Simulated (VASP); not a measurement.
# Li3Mg (Cmmm) in VASP: notebook

The runs below take Li3Mg through single point, relaxation of cell and atoms, with r2SCAN.

All numbers are computed with VASP 6.6.1; they aren't measurements. Logs are shortened: lines on timing, memory, paths and dates and some standing lists are left out, and cuts for length are marked.

### Step 1. The cell of the first run

It takes space group Cmmm (No. 65, orthorhombic). The conventional cell has a = 6.201 Å, b = 8.664 Å, c = 3.082 Å, α = 90.00°, β = 90.00°, γ = 90.00°. Within 4.1 Å of Li (site symmetry mmm) lie 10 Li at 3.08 Å and 2 Mg at 3.10 Å. Li (site symmetry 2/m) has 8 Li at 3.08 to 3.10 Å and 4 Mg at 3.08 Å within 4.1 Å. Mg (site symmetry mmm) has 10 Li at 3.08 to 3.10 Å and 2 Mg at 3.08 Å within 4.1 Å.

### Step 2. Single point, r2SCAN

File POSCAR:

```
Li3Mg
1.0
    0.0129826717      4.3714970964      4.3318604704
    4.3714970964      0.0129826717      4.3318604704
    4.3844797681      4.3844797681      0.0000000000
Li Mg
6 2
Direct
    0.0000000000      0.0000000000      0.0000000000
    0.0000000000      0.5000000000      0.0000000000
    0.0000000000      0.5000000000      0.5000000000
    0.5000000000      0.0000000000      0.0000000000
    0.5000000000      0.0000000000      0.5000000000
    0.5000000000      0.5000000000      0.0000000000
    0.0000000000      0.0000000000      0.5000000000
    0.5000000000      0.5000000000      0.5000000000
```

File INCAR.step1:

```
  PREC = Accurate
  ENCUT = 830
  ISMEAR = -1
  SIGMA = 0.05
  LREAL = F
  LASPH = T
  NELM = 120
  NBANDS = 21
  GGA = PE
  ALGO = Normal
  EDIFF = 1E-5
  LWAVE = T
  LCHARG = F
  GGA_COMPAT = F
```

File INCAR.step2:

```
  PREC = Accurate
  ENCUT = 830
  EDIFF = 1E-6
  ISMEAR = -1
  SIGMA = 0.05
  LREAL = F
  LASPH = T
  NELM = 120
  ALGO = Normal
  ISIF = 2
  LWAVE = F
  LCHARG = T
  METAGGA = R2SCAN
  LMIXTAU = T
  LELF = T
  LVHAR = T
  NBANDS = 21
  ISTART = 1
  GGA_COMPAT = F
```

File KPOINTS:

```
regular mesh
0
Gamma
  4 4 4
```

Potentials or basis: VASP PAW PBE potentials, release 64 (Li_sv, Mg).

The run is started by

```
$ cat potpaw_PBE.64/Li_sv/POTCAR potpaw_PBE.64/Mg/POTCAR > POTCAR
$ cp INCAR.step1 INCAR
$ mpirun -np 1 vasp_std > vasp.out
$ cp INCAR.step2 INCAR
$ mpirun -np 1 vasp_std > vasp.out
```

OUTCAR:

```text
PREC = Accurate
   ENCUT = 830
   EDIFF = 1E-6
   ISMEAR = -1
   LREAL = F
   LASPH = T
   NELM = 120
   ISIF = 2
   METAGGA = R2SCAN
   ISTART = 1

 ion  position               nearest neighbor table
   1  0.000  0.000  0.000-   7 3.10   7 3.10
   2  0.000  0.500  0.000-   7 3.08   8 3.08   7 3.08   8 3.08
   3  0.000  0.500  0.500-   7 3.08   8 3.08   7 3.08   8 3.08
   4  0.500  0.000  0.000-   7 3.08   8 3.08   8 3.08   7 3.08
   5  0.500  0.000  0.500-   7 3.08   8 3.08   8 3.08   7 3.08
   6  0.500  0.500  0.000-   8 3.10   8 3.10
   7  0.000  0.000  0.500-   3 3.08   5 3.08   3 3.08   5 3.08   2 3.08   2 3.08   4 3.08   4 3.08
                             8 3.08   8 3.08   1 3.10   1 3.10
   8  0.500  0.500  0.500-   3 3.08   5 3.08   5 3.08   3 3.08   4 3.08   2 3.08   2 3.08   4 3.08
                             7 3.08   7 3.08   6 3.10   6 3.10

  LATTYP: Found a body centered orthorhombic cell.
 ALAT       =     6.1638702112
 B/A-ratio  =     1.0059573838
 C/A-ratio  =     1.4055651148

  Lattice vectors:

 A1 = (   4.3714970964,   0.0129826717,  -4.3318604704)
 A2 = (  -4.3714970964,  -0.0129826717,  -4.3318604704)
 A3 = (   0.0129826717,   4.3714970964,   4.3318604704)

Analysis of symmetry for initial positions (statically):
=====================================================================
 Subroutine PRICEL returns following result:

  LATTYP: Found a base centered orthorhombic cell.
 ALAT       =     6.2005907520
 B/A-ratio  =     1.3972412125
 C/A-ratio  =     0.4970389482

  Lattice vectors:

 A1 = (  -2.1922398841,  -2.1922398841,  -4.3318604704)
 A2 = (  -2.1922398841,  -2.1922398841,   4.3318604704)
 A3 = (  -2.1792572123,   2.1792572124,   0.0000000000)

   2 primitive cells build up your supercell.

 Routine SETGRP: Setting up the symmetry group for a
 body centered orthorhombic supercell.

 Subroutine GETGRP returns: Found  8 space group operations
 (whereof  8 operations were pure point group operations)
 out of a pool of  8 trial point group operations.

The static configuration has the point symmetry D_2h.

Analysis of symmetry for dynamics (positions and initial velocities):
=====================================================================
 Subroutine PRICEL returns following result:

  LATTYP: Found a base centered orthorhombic cell.
 ALAT       =     6.2005907520
 B/A-ratio  =     1.3972412125
 C/A-ratio  =     0.4970389482

  Lattice vectors:

 A1 = (  -2.1922398841,  -2.1922398841,  -4.3318604704)
 A2 = (  -2.1922398841,  -2.1922398841,   4.3318604704)
 A3 = (  -2.1792572123,   2.1792572124,   0.0000000000)

   2 primitive cells build up your supercell.

 Routine SETGRP: Setting up the symmetry group for a
 body centered orthorhombic supercell.

 Subroutine GETGRP returns: Found  8 space group operations
 (whereof  8 operations were pure point group operations)
 out of a pool of  8 trial point group operations.

The dynamic configuration has the point symmetry D_2h.

 Subroutine INISYM returns: Found  8 space group operations
 (whereof  8 operations are pure point group operations),
 and found     2 'primitive' translations

----------------------------------------------------------------------------------------

                                     Primitive cell

  volume of cell :      82.7811

  direct lattice vectors                    reciprocal lattice vectors
    -2.192239884 -2.192239884 -4.331860470    -0.114038615 -0.114038615 -0.115423847
    -2.192239884 -2.192239884  4.331860470    -0.114038615 -0.114038615  0.115423847
    -2.179257212  2.179257212  0.000000000    -0.229435973  0.229435973  0.000000000

  length of vectors
     5.326992261  5.326992261  3.081935106     0.198323664  0.198323664  0.324471465

  position of ions in fractional coordinates (direct lattice)
     0.000000000  0.000000000  0.000000000
     0.500000000  0.000000000  0.500000000
     0.000000000  0.500000000  0.500000000
     0.500000000  0.500000000  0.000000000

  ion indices of the primitive-cell ions
   primitive index   ion index
                 1           1
                 2           2
                 3           3
                 4           7

----------------------------------------------------------------------------------------

 KPOINTS: regular mesh

Automatic generation of k-mesh.
 Grid dimensions read from file:
 generate k-points for:    4    4    4

 Generating k-lattice:

  Cartesian coordinates                     Fractional coordinates (reciprocal lattice)
    -0.028679497  0.028679497  0.028855962     0.250000000  0.000000000  0.000000000
     0.028679497 -0.028679497  0.028855962     0.000000000  0.250000000  0.000000000
     0.028509654  0.028509654 -0.028855962    -0.000000000 -0.000000000  0.250000000

  Length of vectors
     0.049776436  0.049776436  0.049580916

  Shift w.r.t. Gamma in fractional coordinates (k-lattice)
     0.000000000  0.000000000  0.000000000

 Subroutine IBZKPT returns following result:
 ===========================================

 Found     18 irreducible k-points:

 Following reciprocal coordinates:
            Coordinates               Weight
  0.000000  0.000000  0.000000      1.000000
  0.250000 -0.000000  0.000000      4.000000
  0.500000 -0.000000  0.000000      2.000000
  0.250000  0.250000  0.000000      2.000000
  0.500000  0.250000  0.000000      4.000000
 -0.250000  0.250000  0.000000      2.000000
[... 10 lines left out ...]
  0.250000  0.250000  0.500000      2.000000
 -0.250000  0.250000  0.500000      2.000000
   k-points           NKPTS =     18   k-points in BZ     NKDIM =     18   number of bands    NBANDS=     21
   number of dos      NEDOS =    301   number of ions     NIONS =      8
   total plane-waves  NPLWV = 216000
   dimension x,y,z NGX =    60 NGY =   60 NGZ =   60
   dimension x,y,z NGXF=   120 NGYF=  120 NGZF=  120
   ions per type =               6   2
   NGX,Y,Z   is equivalent  to a cutoff of  16.21, 16.21, 16.09 a.u.
   NGXF,Y,Z  is equivalent  to a cutoff of  32.42, 32.42, 32.17 a.u.
 SYSTEM =  unknown system
   PREC   = accura    normal or accurate (medium, high low for compatibility)
   ISTART =      1    job   : 0-new  1-cont  2-samecut
   ICHARG =      0    charge: 1-file 2-atom 10-const
   ISPIN  =      1    spin polarized calculation?
[... 15 lines left out ...]
   PSTRESS=    0.0 pullay stress
   NELECT =      22.0000    total number of electrons
   NUPDOWN=      -1.0000    fix difference up-down
   EMIN   =  10.00;   EMAX   =-10.00  energy-range for DOS
   EFERMI =   0.00;   METHOD = LEGACY
   ISMEAR =    -1;   SIGMA  =   0.05  broadening in eV -4-tet -1-fermi 0-gaus
   EFERMI_NEDOS =   21; number of points for ismear=-14 and -15
   IALGO  =     38    algorithm
   IMIX   =      4    mixing-type and parameters
     AMIX     =   0.40;   BMIX     =  1.00
     AMIX_MAG =   1.60;   BMIX_MAG =  1.00
  volume/ion in A,a.u.               =      20.70       139.66
  Fermi-wavevector in a.u.,A,eV,Ry     =   0.835402  1.578680  9.495453  0.697896
  Thomas-Fermi vector in A             =   1.948954
   LORBIT       =      0    0 simple, 1 ext, 2 COOP (PROOUT), +10 PAW based schemes
   METAGGA = R2SCAN    functional components
   LHFCALC =     F    Hartree Fock is set to
   AEXX    =    0.0000 exact exchange contribution
   IVDW    =     0    specifies the selected vdW correction
   LEPSILON=     F    determine dielectric tensor
   LRPA    =     F    only Hartree local field effects (RPA)
 non-spin polarized calculation
  energy-cutoff  :      830.00
  volume of cell :      165.56
 maximum number of plane-waves:      9029
 NGX is ok and might be reduce to    60
   NGX = 29   NGY = 29   NGZ = 29

 number of electron      21.9999992 magnetization

 Free energy of the ion-electron system (eV)
  ---------------------------------------------------
  ext. energy  EPLUGINS =         0.00000000
  ---------------------------------------------------
  free energy    TOTEN  =       -23.00836106 eV

  energy without entropy =      -23.00034634  energy(sigma->0) =      -23.00435370

 E-fermi :   0.9901     XC(G=0):  -7.9409

 val. band max:        0.8457528890   @ k =   0.0000   0.0000   0.0000
 cond. band min:       1.0516283708   @ k =   0.5000  -0.0000   0.0000
 fundamental gap:      0.2058754818
 Fermi energy:         0.9900680317

 k-point     1 :       0.0000    0.0000    0.0000
  band No.  band energies     occupation
      1     -47.0382      2.00000
      2     -47.0321      2.00000
      3     -46.7738      2.00000
      4     -46.7682      2.00000
      5     -46.7679      2.00000
      6     -46.7625      2.00000
[... 13 lines left out ...]
     20       5.3526      0.00000
     21       5.3580      0.00000

 k-point     2 :       0.2500   -0.0000    0.0000
  band No.  band energies     occupation
      1     -47.0373      2.00000
      2     -47.0330      2.00000
      3     -46.7729      2.00000
      4     -46.7688      2.00000
      5     -46.7674      2.00000
      6     -46.7633      2.00000
[... 13 lines left out ...]
     20       6.2239      0.00000
     21       6.3130      0.00000

 k-point     3 :       0.5000   -0.0000    0.0000
  band No.  band energies     occupation
      1     -47.0351      2.00000
      2     -47.0351      2.00000
      3     -46.7709      2.00000
      4     -46.7709      2.00000
      5     -46.7654      2.00000
      6     -46.7654      2.00000
[... 13 lines left out ...]
     20       5.2420      0.00000
     21       8.5662      0.00000

 k-point     4 :       0.2500    0.2500    0.0000
  band No.  band energies     occupation
      1     -47.0381      2.00000
      2     -47.0321      2.00000
      3     -46.7739      2.00000
      4     -46.7683      2.00000
      5     -46.7679      2.00000
      6     -46.7625      2.00000
[... 13 lines left out ...]
     20       5.5536      0.00000
     21       6.9770      0.00000

 k-point     5 :       0.5000    0.2500    0.0000
  band No.  band energies     occupation
      1     -47.0371      2.00000
      2     -47.0330      2.00000
      3     -46.7730      2.00000
      4     -46.7688      2.00000
      5     -46.7675      2.00000
      6     -46.7633      2.00000
[... 13 lines left out ...]
     20       6.8951      0.00000
     21       6.9817      0.00000
[... 238 lines left out ...]
     20       7.0720      0.00000
     21       7.1252      0.00000

 k-point    16 :       0.5000   -0.0000    0.5000
  band No.  band energies     occupation
      1     -47.0351      2.00000
      2     -47.0351      2.00000
      3     -46.7681      2.00000
      4     -46.7681      2.00000
      5     -46.7681      2.00000
      6     -46.7681      2.00000
[... 13 lines left out ...]
     20       6.3711      0.00000
     21       6.5842      0.00000

 k-point    17 :       0.2500    0.2500    0.5000
  band No.  band energies     occupation
      1     -47.0381      2.00000
      2     -47.0321      2.00000
      3     -46.7711      2.00000
      4     -46.7710      2.00000
      5     -46.7652      2.00000
      6     -46.7651      2.00000
[... 13 lines left out ...]
     20       7.3484      0.00000
     21       7.4594      0.00000

 k-point    18 :      -0.2500    0.2500    0.5000
  band No.  band energies     occupation
      1     -47.0351      2.00000
      2     -47.0351      2.00000
      3     -46.7682      2.00000
      4     -46.7682      2.00000
      5     -46.7681      2.00000
      6     -46.7681      2.00000
[... 13 lines left out ...]
     20       7.0385      0.00000
     21       7.6409      0.00000

------------------------ aborting loop because EDIFF is reached ----------------------------------------

  FORCE on cell =-STRESS in cart. coord.  units (eV):
  Direction    XX          YY          ZZ          XY          YZ          ZX
  --------------------------------------------------------------------------------------
  -------------------------------------------------------------------------------------
  Total       -0.1631895     -0.1631895     -0.3167506      0.0303012      0.0000000     -0.0000000
  in kB       -1.5792168     -1.5792168     -3.0652582      0.2932306      0.0000000     -0.0000000
  external PRESSURE =      -2.0745640 kB  Pullay stress =       0.0000000 kB

 VOLUME and BASIS-vectors are now :
 -----------------------------------------------------------------------------
  energy-cutoff  :      830.00
  volume of cell :      165.56
      direct lattice vectors                 reciprocal lattice vectors
     0.012982672  4.371497096  4.331860470    -0.114717987  0.114717987  0.115423847
     4.371497096  0.012982672  4.331860470     0.114717987 -0.114717987  0.115423847
     4.384479768  4.384479768  0.000000000     0.114038615  0.114038615 -0.115423847

 POSITION                                       TOTAL-FORCE (eV/Angst)
 -----------------------------------------------------------------------------------
      0.00000      0.00000      0.00000        -0.000000      0.000000     -0.000000
      2.18575      0.00649      2.16593        -0.000000      0.000000      0.000000
      4.37799      2.19873      2.16593         0.000000     -0.000000     -0.000000
      0.00649      2.18575      2.16593         0.000000      0.000000     -0.000000
      2.19873      4.37799      2.16593        -0.000000     -0.000000      0.000000
      2.19224      2.19224      4.33186        -0.000000      0.000000     -0.000000
      2.19224      2.19224      0.00000        -0.000000      0.000000     -0.000000
      4.38448      4.38448      4.33186        -0.000000      0.000000     -0.000000
 -----------------------------------------------------------------------------------
    total drift:                               -0.000000     -0.000000      0.000000

  FREE ENERGIE OF THE ION-ELECTRON SYSTEM (eV)
  ---------------------------------------------------
  free  energy   TOTEN  =       -23.0083610581 eV

  energy  without entropy=      -23.0003463365  energy(sigma->0) =      -23.00435370
```

Wall time 14 min (1 thread of AMD EPYC 9R45 (Zen 5), shared host); peak memory 0.57 GiB.

What came out:

```yaml
Free_energy: -23.0084 eV
Pressure: -0.2 GPa
Band_gap_on_the_k_mesh: zero (bands 11 and 12 overlap by 1.97 eV)
```

Stress tensor (GPa, compression positive):
```
-0.16  0.03  0.00
 0.03 -0.16  0.00
 0.00  0.00 -0.31
```

Levels at points of the mesh, in eV from the Fermi level:
```csv
k point,band 9,band 10,band 11,band 12,band 13,band 14
"(0.00, 0.00, 0.00)",-0.51,-0.24,-0.14,1.07,1.34,1.46
"(0.50, 0.00, 0.00)",-0.33,-0.33,0.06,0.06,0.54,0.54
"(0.50, 0.50, 0.00)",-1.51,-1.08,-1.07,-1.02,3.35,3.35
"(0.00, 0.00, 0.50)",-0.54,-0.28,0.07,0.23,0.34,0.45
"(0.50, 0.00, 0.50)",-1.31,-1.31,-0.81,-0.81,3.34,3.34
```

Caveat: the PAW data sets were made with another functional, which shifts forces and pressure a little.

### Step 3. Relaxation of cell and atoms, r2SCAN

This run uses another cell than the first one, of 21.99 Å³/atom.

POSCAR: that of step 2 with these lines changed.

```diff
@@ -2,5 +2,5 @@
 1.0
-    0.0129826717      4.3714970964      4.3318604704
-    4.3714970964      0.0129826717      4.3318604704
-    4.3844797681      4.3844797681      0.0000000000
+    0.0000000000      4.4475000000      4.4475000000
+    4.4475000000      0.0000000000      4.4475000000
+    4.4475000000      4.4475000000      0.0000000000
 Li Mg
```

File INCAR.step1:

```
SYSTEM = Li3Mg
PREC     = Accurate       ! precision mode
ENCUT    = 830            ! plane-wave cutoff, eV
ISMEAR   = -1             ! smearing method
SIGMA    = 0.05           ! smearing width, eV
LREAL    = .False.        ! projectors in reciprocal space
LASPH    = .True.         ! aspherical terms in the spheres
NELM     = 120            ! most SCF steps
GGA      = PE             ! functional
ALGO     = Normal         ! electronic algorithm
EDIFF    = 1E-5           ! SCF threshold, eV
LWAVE    = .True.         ! write WAVECAR
LCHARG   = .False.        ! write CHGCAR
GGA_COMPAT= .False.      
IBRION   = 2              ! ionic algorithm
ISIF     = 3              ! what is computed and relaxed
EDIFFG   = -0.005         ! ionic threshold
NELMIN   = 4            
NSW      = 100            ! ionic steps
```

File INCAR.step2:

```
SYSTEM = Li3Mg
PREC     = Accurate       ! precision mode
ENCUT    = 830            ! plane-wave cutoff, eV
EDIFF    = 1E-7           ! SCF threshold, eV
ISMEAR   = -1             ! smearing method
SIGMA    = 0.05           ! smearing width, eV
LREAL    = .False.        ! projectors in reciprocal space
LASPH    = .True.         ! aspherical terms in the spheres
NELM     = 120            ! most SCF steps
ALGO     = Normal         ! electronic algorithm
ISIF     = 3              ! what is computed and relaxed
LWAVE    = .False.        ! write WAVECAR
LCHARG   = .False.        ! write CHGCAR
METAGGA  = R2SCAN         ! meta-GGA
LMIXTAU  = .True.       
IBRION   = 2              ! ionic algorithm
NSW      = 80             ! ionic steps
EDIFFG   = -0.03          ! ionic threshold
ISTART   = 1            
GGA_COMPAT= .False.      
NELMIN   = 4
```

File KPOINTS:

```
Automatic mesh
0
Gamma
  4 4 4
  0 0 0
```

Potentials or basis: VASP PAW PBE potentials, release 64 (Li_sv, Mg).

The run is started by

```
$ cat potpaw_PBE.64/Li_sv/POTCAR potpaw_PBE.64/Mg/POTCAR > POTCAR
$ cp INCAR.step1 INCAR
$ mpirun -np 1 vasp_std > vasp.out
$ cp INCAR.step2 INCAR
$ mpirun -np 1 vasp_std > vasp.out
```

It took 51 min on 1 thread of AMD EPYC 9R45 (Zen 5), shared host; peak memory 0.65 GiB.

Results (log left out):

| Quantity | Value |
| --- | --- |
| Free energy | -23.0075 eV |
| Relaxed volume | 20.47 Å³/atom |
| Relaxed cell | a = 6.140 Å, b = 6.140 Å, c = 6.170 Å, α = 59.84°, β = 59.84°, γ = 59.75° |
| Space group after relaxing (to 0.1 Å) | Cmmm (No. 65) |
| Energy gained by relaxing | 4.8 meV/atom |
| Ionic steps | 4 |
| Pressure after relaxing | 0.0 GPa |
| Band gap on the k mesh | zero (bands 11 and 12 overlap by 1.95 eV) |

Stress tensor (GPa, compression positive):
```
 0.04 -0.17  0.00
-0.17  0.04  0.00
 0.00  0.00 -0.22
```

Step by step:
```tsv
step	energy change (eV)	largest force (eV/Å)	pressure (GPa)	volume (Å³)
1	0.0000	0.0000	-1.24	175.95
2	-0.0262	0.0000	-0.74	171.65
3	-0.0395	0.0000	-0.22	165.89
4	-0.0383	0.0000	-0.04	163.76
```

Final structure:
```yaml
crystal:
  lattice:
    - [0.01896, 4.34394, 4.33930]
    - [4.34394, 0.01896, 4.33930]
    - [4.36291, 4.36291, 0.00000]
  atoms:
    - { symbol: Li, position: [0.00000, 0.00000, 0.00000] }
    - { symbol: Li, position: [0.00000, 0.50000, 0.00000] }
    - { symbol: Li, position: [0.00000, 0.50000, 0.50000] }
    - { symbol: Li, position: [0.50000, 0.00000, 0.00000] }
    - { symbol: Li, position: [0.50000, 0.00000, 0.50000] }
    - { symbol: Li, position: [0.50000, 0.50000, 0.00000] }
    - { symbol: Mg, position: [0.00000, 0.00000, 0.50000] }
    - { symbol: Mg, position: [0.50000, 0.50000, 0.50000] }
```

Levels at points of the mesh, in eV from the Fermi level:
```
           k point  band 8  band 9  band 10  band 11  band 12  band 13  band 14  band 15
(0.00, 0.00, 0.00)   -0.56   -0.52    -0.24    -0.13     1.13     1.39     1.48     1.51
(0.50, 0.00, 0.00)   -3.63   -0.33    -0.33     0.08     0.08     0.54     0.54     3.99
(0.00, 0.00, 0.50)   -2.83   -0.49    -0.25     0.04     0.20     0.38     0.47     3.79
(0.50, 0.50, 0.00)   -2.43   -1.47    -1.06    -1.06    -1.01     3.40     3.40     3.43
(0.00, 0.50, 0.50)   -3.31   -1.32    -1.32    -0.82    -0.82     3.42     3.42     3.45
```

Caveat: the PAW data sets were made with another functional, which shifts forces and pressure a little.

The gap in the log of VASP goes by the Fermi energy; the results here count the filled bands.